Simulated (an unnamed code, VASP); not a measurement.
# Si (Si strained to the junction's net): VASP beside the unnamed code

Wanted: the spread between two codes on one cell, functional and k mesh. Of the first pair: The structure shown is the start of the unnamed-code relaxation below; VASP solves that cell, so the two are compared at the walk's first step.

Program: the unnamed code. Level of theory: plane waves, with VASP 6.6.1 beside it; PBE with D3(BJ). Results are calculated unless marked as measured.

## Step 1: The starting structure

It takes space group R-3m (No. 166, trigonal). The conventional cell has a = 3.830 Å, b = 3.830 Å, c = 9.539 Å, α = 90.00°, β = 90.00°, γ = 120.00°. Si has 4 Si at 2.35 to 2.38 Å nearest.

Coordinates:

```cif
data_structure
_symmetry_space_group_name_H-M 'R-3m:H'
_symmetry_Int_Tables_number 166
_cell_length_a 3.8300
_cell_length_b 3.8300
_cell_length_c 9.5393
_cell_angle_alpha 90.000
_cell_angle_beta 90.000
_cell_angle_gamma 120.000
_cell_volume 121.18
loop_
_atom_site_label
_atom_site_type_symbol
_atom_site_symmetry_multiplicity
_atom_site_Wyckoff_symbol
_atom_site_fract_x
_atom_site_fract_y
_atom_site_fract_z
_atom_site_occupancy
Si1 Si 6 c 0.00000 0.00000 0.37500 1
```

## Step 2: unnamed code: relaxation, PBE with D3(BJ)

The unnamed code runs on its default PAW (the set named soft_2) files.

The two programs are compared at the cell with which this relaxation starts, whose forces are those of its first step.

The input, input.yaml:

```yaml
crystal:
  lattice:
    - [3.83, 0.0, 0.0]
    - [-1.915, 3.3168772965, 0.0]
    - [0.0, 0.0, 9.5392584592]
  atoms:
    - { symbol: Si, position: [0.0, 0.0, 0.0] }
    - { symbol: Si, position: [0.0, 0.0, 0.25] }
    - { symbol: Si, position: [0.3333333333, 0.6666666667, 0.3333333333] }
    - { symbol: Si, position: [0.3333333333, 0.6666666667, 0.5833333333] }
    - { symbol: Si, position: [0.6666666667, 0.3333333333, 0.6666666667] }
    - { symbol: Si, position: [0.6666666667, 0.3333333333, 0.9166666667] }
kpoints:
  mp_grid: { grid: [12, 12, 3] }
scf:
  occupations: { method: fermi_dirac, width: 0.1 }
  max_iter: 150
hamiltonian:
  xc: pbe
  dispersion: d3bj
relax:
  f_tol: 0.01
  max_steps: 40
  cell: { fix: [a, b, angles] }
```

On the command line:

```sh
$ dft run input.yaml --threads 4 --pin off --max-ram 16384MiB --backend cpu --events-out ev --progress --plain --runs-dir out
```

Numbers of over 12 decimals in the logs are rounded to 6 here.

The log of the run:

```text
Engine: dft, aarch64-unknown-linux-gnu
Pseudopotentials: kind: paw
Pseudopotential: Si, paw, valence charge 4, recommended cutoff 420 eV (normal), Si.paw
Functional definition: PBE
  parameter kappa = 0.804
  parameter beta = 0.066725
  exchange = pbe_x(kappa = kappa, mu = beta*pi^2/3)
  correlation = pbe_c(beta = beta)
Crystal: 6 atoms, lattice volume = 121.183 Å³
Basis set: ecut = 420 eV, 2359 PW (Γ), exchange–correlation on 54×54×128 points (8 copies of the dense FFT grid, shifted against one another)
Bands: 18, of which v1, the nominal top of the filled ones, is band 12 counted from 1 (11 counted from 0)
Symmetry: 36 space group operations
Space group: R-3m (ITA 166), of the structure as read, at distance tolerance 4.9e-5 Å
k-points: 50 of 432
Non-local potential: Si, projectors of the file, l = 0: 2, l = 1: 2, l = 2: 2
PAW form: soft (Blöchl's): semilocal exchange-correlation on the pseudo side does not see the compensation charge
PAW one-centre angular grid: Si, 110 points (default); XC on 64 Gauss nodes
Initial density: superposition of atomic densities (neutral atoms: chi_scale 0, normalization atom), corrected by the library's trained network
Initial wavefunctions: pseudopotential atomic-orbital guess
Functional: x = pbe(κ = 0.804, μ = 0.219515), c = pbe(β = 0.066725)
SCF iter   1: F=—  HF=-3816.709188 eV  |F-HF|=—  |Δ(HF+E_count)|=         —  Δρ=1.18e-3  dr2=9.80e-4  ethr=1.77e-3  ⟨swp⟩=6.6  Hψ=5646  notcnv=0
preconditioner: auto → Resta (q_TF=auto, 2.083 Å⁻¹)  ε∞=5.4  [insulator: Δε(μ)=0.652 eV  Ē_g=7.875 eV  σ=0.100 eV  W_gap=0.92  n_scr=24 (ndim 8)  ℏωp=16.5 eV  f_vac=0.000  D(μ)=0.04/eV (n_scr^D=0)  ε∞_Penn≈5.4]
SCF iter   2: F=—  HF=-3816.710142 eV  |F-HF|=—  |Δ(HF+E_count)|=   9.54e-4  Δρ=6.35e-4  dr2=2.96e-4  ethr=4.08e-6  ⟨swp⟩=2.2  Hψ=1825  notcnv=0
SCF iter   3: F=—  HF=-3816.710311 eV  |F-HF|=—  |Δ(HF+E_count)|=   1.69e-4  Δρ=7.70e-5  dr2=7.57e-6  ethr=1.23e-6  ⟨swp⟩=2.0  Hψ=1500  notcnv=0
SCF iter   4: F=—  HF=-3816.710314 eV  |F-HF|=—  |Δ(HF+E_count)|=   3.49e-6  Δρ=2.12e-5  dr2=9.08e-7  ethr=3.16e-8  ⟨swp⟩=2.0  Hψ=1471  notcnv=0
iter 5 did not close the SCF: its close was put off for the readings that it lacked (scf_convergence_deferred on its scf_iter line)
SCF iter   5: F=-3816.710315 eV  HF=-3816.710315 eV  |F-HF|=2.14e-8  |Δ(HF+E_count)|=   4.59e-7  Δρ=4.00e-6  dr2=1.21e-8  ethr=3.78e-9  ⟨swp⟩=2.0  Hψ=1472  notcnv=0
SCF iter   6: F=-3816.710315 eV  HF=-3816.710315 eV  |F-HF|=1.16e-10  |Δ(HF+E_count)|=   2.52e-8  Δρ=1.42e-6  dr2=1.59e-9  ethr=5.05e-11  ⟨swp⟩=2.0  Hψ=3061  notcnv=0
SCF 1 converged in 6 iterations: F = -3816.710315 eV  dr2 = 1.59e-9
  greatest PAW one-centre occupation: 0.634 electrons in one spin orbital (limit 2), on the Si atom at site 5 (counted from 0), in its partial waves of l = 0
relax step   1: F+E_penalty+E_count = -3816.71031454 eV  Δ(F+E_penalty+E_count) = +0.000e0 eV  max|allowed force component| = 1.739e-1 eV/Å  Δτ_max = 0.0000 Å  P = -1.198 GPa  Ω = 121.183 Å³  fix = [a, b, alpha, beta, gamma]  reactions: a -0.078, b -0.078 GPa  (6 SCF iters, dr2 threshold 1.00e-7 eV, accepted)
[...]
relax step   2: F+E_penalty+E_count = -3816.73017467 eV  Δ(F+E_penalty+E_count) = -1.986e-2 eV  max|allowed force component| = 9.220e-2 eV/Å  Δτ_max = 0.0025 Å  P = +0.041 GPa  Ω = 119.463 Å³  energy of the carried Pulay correction = +2.419e-4 eV  fix = [a, b, alpha, beta, gamma]  reactions: a +0.326, b +0.326 GPa  (5 SCF iters, dr2 threshold 6.00e-7 eV, accepted)
[...]
relax step   3: F+E_penalty+E_count = -3816.73123861 eV  Δ(F+E_penalty+E_count) = -1.064e-3 eV  max|allowed force component| = 2.577e-4 eV/Å  Δτ_max = 0.0029 Å  P = +0.161 GPa  Ω = 119.303 Å³  energy of the carried Pulay correction = +2.646e-4 eV  fix = [a, b, alpha, beta, gamma]  reactions: a +0.217, b +0.217 GPa  (3 SCF iters, dr2 threshold 6.00e-7 eV, accepted)
[...]
relax step   4: F+E_penalty+E_count = -3816.73101150 eV  Δ(F+E_penalty+E_count) = +2.271e-4 eV  max|allowed force component| = 2.385e-4 eV/Å  Δτ_max = 0.0000 Å  P = +0.157 GPa  Ω = 119.303 Å³  fix = [a, b, alpha, beta, gamma]  reactions: a +0.215, b +0.215 GPa  stress off target by 4.03e-2 GPa on what of the cell is left free  SCF on the basis re-selected at this cell (its energy is not comparable with the rows above)  (5 SCF iters)
basis re-selected at this cell: Δ(F+E_penalty+E_count) = +2.271e-4 eV, ΔP = -0.004 GPa vs the last step (what re-selecting the basis moved, of the pressure what is left beyond the Pulay correction that the steps carried, after the strain that the cell walked since its last selection, with what the two solves' SCF thresholds leave and, on support functions, any second-order correction that the steps lacked; it is no m [...]
SCF converged after 5 iterations
Free energy (F): -3816.731012 eV
Harris-Foulkes:  -3816.731012 eV  (|F-HF|=4.09e-12)
Internal energy: -3816.728362 eV  (E = F + TS)
E sigma→0 (E₀):  -3816.729687 eV
Entropy (-TS):   -0.002649 eV (-0.442 meV/atom)
Fermi energy:    6.595383 eV
--- Per-component energies (eV) ---
  E_band       = 29.218419
  E_kinetic    = 243.213374
  E_local      = -163.193142  (includes V_loc(G=0)·N_el)
  E_nonlocal   = 156.358892
  E_hartree    = 44.482233
  E_xc         = -331.613827
  E_vxc        = -281.093326  (∫ρ·V_xc dr)
  E_paw        = -3076.913464  (= ΣΔE_a)
  E_vpaw       = -15.031871  (= ΣTr[D̂ρ^β])
  E_aug_tail   = 0.000037  (compensation charges beyond the density's cutoff)
  E_ewald      = -687.164217
  E_disp       = -1.898248  (pairwise vdW)
  E_smearing   = -0.002649  (= −TS)
  E_closure    = 0.000000  (closes the sum)
  Σ components = -3816.731012   (vs F -3816.731012, Δ=0.00e0)
--- Forces (eV/Å), atoms counted from 1 ---
  atom   1  Si    -0.00000000    -0.00000000    -0.00023848
  atom   2  Si     0.00000000     0.00000000     0.00023848
  atom   3  Si    -0.00000000    -0.00000000    -0.00023848
  atom   4  Si     0.00000000     0.00000000     0.00023848
  atom   5  Si    -0.00000000    -0.00000000    -0.00023848
  atom   6  Si     0.00000000     0.00000000     0.00023848
  max |Σ_I F_I| component: 1.23e-16 eV/Å
--- Stress (GPa, compression-positive) ---
        0.215212       0.000000       0.000000
       -0.000000       0.215212      -0.000000
        0.000000      -0.000000       0.040301
  P = ⅓ Tr σ = 0.1569 GPa (1.569 kbar)
--- Relaxed structure (3 steps of the walk, 3 accepted, 1 SCFs on fresh bases) ---
  F+E_penalty+E_count = -3816.73101150 eV   max|allowed force component| = 2.385e-4 eV/Å   (the final SCF, on the basis selected at the relaxed cell)
  cell:  # Å, volume = 119.3029 Å³
    - [3.830000, 0, 0]
    - [-1.915000, 3.316877, 0]
    - [0, 0, 9.391236]
  atoms:
    - { symbol: Si, position: [0, 0, 4.765278329143061e-5] }
    - { symbol: Si, position: [0, 0, 0.249952] }
    - { symbol: Si, position: [0.333333, 0.666667, 0.333381] }
    - { symbol: Si, position: [0.333333, 0.666667, 0.583286] }
    - { symbol: Si, position: [0.666667, 0.333333, 0.666714] }
    - { symbol: Si, position: [0.666667, 0.333333, 0.916619] }
```

The job ended after 5 s (4 threads of Arm Neoverse V2, shared host; peak memory 0.44 GiB).

## Step 3: VASP: single point, PBE with D3(BJ), start cell, pair 1

The same cell, functional, mesh and smearing now go to VASP, with its own data sets.

Lines of VASP's logs that name or quote its potential files are left out.

The input, INCAR:

```
SYSTEM = Si
PREC = Accurate
ENCUT = 400
EDIFF = 1E-06
NELM = 120
ISMEAR = -1
SIGMA = 0.1
LREAL = .FALSE.
ALGO = Normal
GGA = PE
IVDW = 12
NBANDS = 18
LORBIT = 11
LWAVE = .FALSE.
LCHARG = .FALSE.
ISIF = 2
LASPH = .TRUE.
GGA_COMPAT = .FALSE.
EFERMI = MIDGAP
KPAR = 2
```

The input, POSCAR:

```
Si
1.0
    3.8300000000      0.0000000000      0.0000000000
   -1.9150000000      3.3168770000      0.0000000000
    0.0000000000      0.0000000000      9.5392580000
Si
6
Direct
    0.0000000502      0.0000001005      0.0000000350
    0.0000000502      0.0000001005      0.2500000175
    0.3333333836      0.6666667672      0.3333333683
    0.3333333836      0.6666667672      0.5833333508
    0.6666667169      0.3333334338      0.6666667016
    0.6666667169      0.3333334338      0.9166666841
```

The input, KPOINTS:

```
Automatic mesh
0
Gamma
12 12 3
0 0 0
```

The projector-augmented-wave data sets are Si (PBE family, release 64).

On the command line:

```sh
$ mpirun -np 2 vasp_std
```

The log of the run:

```text
[banner, memory and clock lines left out]
running    2 mpi-ranks, on    1 nodes
 distrk:  each k-point on    1 cores,    2 groups
 distr:  one band on    1 cores,    1 groups

 POSCAR found type information on POSCAR Si
 POSCAR found :  1 types and       6 ions
 LDA part: xc-table for (Slater+PW92), standard interpolation
 POSCAR, INCAR and KPOINTS ok, starting setup
 FFT: planning ... GRIDC
 FFT: planning ... GRID_SOFT
 FFT: planning ... GRID
 WAVECAR not read
 entering main loop
       N       E                     dE             d eps       ncg     rms          rms(c)
DAV:   1     0.393759351325E+02    0.39376E+02   -0.79140E+03  1800   0.866E+02
DAV:   2    -0.302452582498E+02   -0.69621E+02   -0.67744E+02  2332   0.136E+02
DAV:   3    -0.330248587443E+02   -0.27796E+01   -0.27677E+01  2434   0.271E+01
DAV:   4    -0.330568214711E+02   -0.31963E-01   -0.31927E-01  2480   0.348E+00
DAV:   5    -0.330573166681E+02   -0.49520E-03   -0.49506E-03  2366   0.395E-01    0.836E+00
DAV:   6    -0.326921285817E+02    0.36519E+00   -0.19613E-01  2152   0.199E+00    0.512E+00
DAV:   7    -0.325267268017E+02    0.16540E+00   -0.41604E-01  2090   0.303E+00    0.300E-01
DAV:   8    -0.325289280965E+02   -0.22013E-02   -0.21325E-02  2136   0.773E-01    0.120E-01
DAV:   9    -0.325296060793E+02   -0.67798E-03   -0.87610E-04  2502   0.182E-01    0.946E-02
DAV:  10    -0.325297792022E+02   -0.17312E-03   -0.19630E-04  2110   0.755E-02    0.153E-02
DAV:  11    -0.325297823433E+02   -0.31411E-05   -0.85918E-06  2492   0.163E-02    0.134E-02
DAV:  12    -0.325297843692E+02   -0.20259E-05   -0.25961E-06  2072   0.978E-03    0.233E-03
DAV:  13    -0.325297841357E+02    0.23352E-06   -0.10745E-07  1274   0.178E-03
   1 F= -.34398580E+02 E0= -.34397354E+02  d E =-.245174E-02
```

Hardware: 2 MPI ranks of AMD EPYC 9R45 (Zen 5), shared host.

(Part 1 of 2 ends here.)

[Lines on the potential files, build, host, timing and source positions are cut from VASP's logs without a mark.]

[Logs are printed without paths, hosts, clocks, repeated set-up lines and the standing remarks that a program may print on its own settings, such as how far it seeks lower states.]

[Hosts, paths, dates, database ids (printed as entryN), source tags and the programs' standing remarks are cut or masked in the printed files.]

[VASP runs that did not converge can be left out without a line of their own.]
